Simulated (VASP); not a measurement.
A convergence study with VASP on BN (hex): a few settings are varied, all else stays as given below, so the limit is that of these other settings.

```yaml
crystal:
  lattice:
    - [1.25200, -2.16853, 0.00000]
    - [1.25200, 2.16853, 0.00000]
    - [0.00000, 0.00000, 6.66000]
  atoms:
    - { symbol: B, position: [0.33333, 0.66667, 0.25000] }
    - { symbol: B, position: [0.66667, 0.33333, 0.75000] }
    - { symbol: N, position: [0.66667, 0.33333, 0.25000] }
    - { symbol: N, position: [0.33333, 0.66667, 0.75000] }
```

Calculation: LDA (Ceperley-Alder, Perdew-Zunger), VASP's LDA PAW potentials (set 64) (plane waves; VASP). The last row used: 700 eV cut-off, 17×17×6 Γ-centred mesh, second-order Methfessel-Paxton smearing of 0.40 eV, potentials B N.

```tsv
setting	E (eV/atom)	pressure (GPa)	irreducible k-points
ISMEAR = -1, SIGMA = 0.01, 5×5×2 mesh	-9.6425	-4.33	10
ISMEAR = -1, SIGMA = 0.1, 5×5×2 mesh	-9.6425	-4.33	10
ISMEAR = 0, SIGMA = 0.01, 5×5×2 mesh	-9.6425	-4.33	10
ISMEAR = 0, SIGMA = 0.2, 5×5×2 mesh	-9.6425	-4.33	10
ISMEAR = 1, SIGMA = 0.05, 5×5×2 mesh	-9.6424	-4.33	10
ISMEAR = 1, SIGMA = 0.2, 5×5×2 mesh	-9.6422	-4.33	10
ISMEAR = 2, SIGMA = 0.05, 5×5×2 mesh	-9.6424	-4.33	10
ISMEAR = 2, SIGMA = 0.2, 5×5×2 mesh	-9.6422	-4.33	10
ISMEAR = -1, SIGMA = 0.01, 11×11×4 mesh	-9.6462	-4.38	48
ISMEAR = -1, SIGMA = 0.2, 11×11×4 mesh	-9.6462	-4.38	48
ISMEAR = 0, SIGMA = 0.01, 11×11×4 mesh	-9.6462	-4.38	48
ISMEAR = 0, SIGMA = 0.4, 11×11×4 mesh	-9.6462	-4.38	48
ISMEAR = 1, SIGMA = 0.05, 11×11×4 mesh	-9.6462	-4.38	48
ISMEAR = 1, SIGMA = 0.4, 11×11×4 mesh	-9.6460	-4.40	48
ISMEAR = 2, SIGMA = 0.05, 11×11×4 mesh	-9.6462	-4.38	48
ISMEAR = 2, SIGMA = 0.4, 11×11×4 mesh	?	?	48
ISMEAR = -1, SIGMA = 0.05, 17×17×6 mesh	-9.6462	-4.38	132
ISMEAR = -1, SIGMA = 0.2, 17×17×6 mesh	-9.6462	-4.38	132
ISMEAR = 0, SIGMA = 0.1, 17×17×6 mesh	-9.6462	-4.38	132
ISMEAR = 0, SIGMA = 0.4, 17×17×6 mesh	-9.6462	-4.38	132
ISMEAR = 1, SIGMA = 0.1, 17×17×6 mesh	-9.6462	-4.38	132
ISMEAR = 1, SIGMA = 0.4, 17×17×6 mesh	-9.6460	-4.40	132
ISMEAR = 2, SIGMA = 0.1, 17×17×6 mesh	-9.6462	-4.38	132
ISMEAR = 2, SIGMA = 0.4, 17×17×6 mesh	-9.6460	-4.38	132
```

Q: Some entries are withheld; supply them.

A: 
- ISMEAR = 2, SIGMA = 0.4, 11×11×4 mesh, E (eV/atom): -9.6461
- ISMEAR = 2, SIGMA = 0.4, 11×11×4 mesh, pressure (GPa): -4.39

Left out are rungs that failed or repeat a setting and relaxations that didn't move; long series are thinned to 24 rows.

The compound is BN in the hex structure. The cell was not relaxed at this level.
